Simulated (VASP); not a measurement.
Here is the system:

```
CELL_PARAMETERS angstrom
      0.00000     2.93260     2.93260
      2.93260     0.00000     2.93260
      2.93260     2.93260     0.00000
ATOMIC_POSITIONS crystal
  Li 0.75306 0.73854 0.73827
  Li 0.21859 0.26682 0.25807
  Se 0.02835 0.99463 0.00365
```

Level of theory: PBE GGA, VASP's PBE PAW potentials (set 64) (plane waves; VASP 6.6.1). Settings: 400 eV cut-off, 10×10×10 Γ-centred mesh, Fermi-Dirac smearing of 0.050 eV, potentials Li_sv Se.

Problem. The ions are relaxed. Predict the relaxed structure.

Solution. 
```
CELL_PARAMETERS angstrom
      0.00000     2.93260     2.93260
      2.93260     0.00000     2.93260
      2.93260     2.93260     0.00000
ATOMIC_POSITIONS crystal
  Li 0.75019 0.74988 0.74984
  Li 0.24980 0.25012 0.25014
  Se 0.00001 0.00000 0.00002
```
Space group Fm-3m (225), at a tolerance of 0.03 Å.

Problem. How much energy does the relaxation gain?

Solution. The energy (σ→0) changes by -23.7 meV/atom, in 10 ionic steps.

The structure comes from a computed database's Li2Se entry; how it stands against other phases isn't given here. In the starting cell atoms are displaced from their ideal sites. This run relaxes the ions in a fixed cell. The run is one of a series of settings (EDIFFG = -0.005, IBRION = 2, NSW = 50 against the base run), some of them coarse on purpose.
